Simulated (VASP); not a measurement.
A 71-atom supercell of AlN (wurtzite) holds C on the N site with a neighbouring Al vacancy in charge state -1. It is relaxed twice with PBE, for total moments of 1 and 3 μB, and the HSE06 energies are single points at these geometries, with the moment held. These are HSE06 screened hybrid, VASP's PBE PAW potentials (set 64) (plane waves; VASP) values and carry that method's errors. Run with PREC = Normal, LREAL = Auto, ISYM = 0, NELECT = 285.0, EDIFF = 1E-5, 400 eV cut-off, 1×1×1 Γ-centred mesh, Gaussian smearing of 0.050 eV, potentials Al N C.

The cell is charged, with a uniform compensating background. The supercell is sampled at Γ alone, which is coarse: total energies, pressure and levels can be off, energies of defects by several tenths of an eV.

Which spin state lies lower, and by how much?

The state with 1 μB lies lower, by 0.43 eV.

The cell is a supercell with a defect, built from AlN (wurtzite). The cell's shape and the atoms' positions come from PBE, not from HSE06.
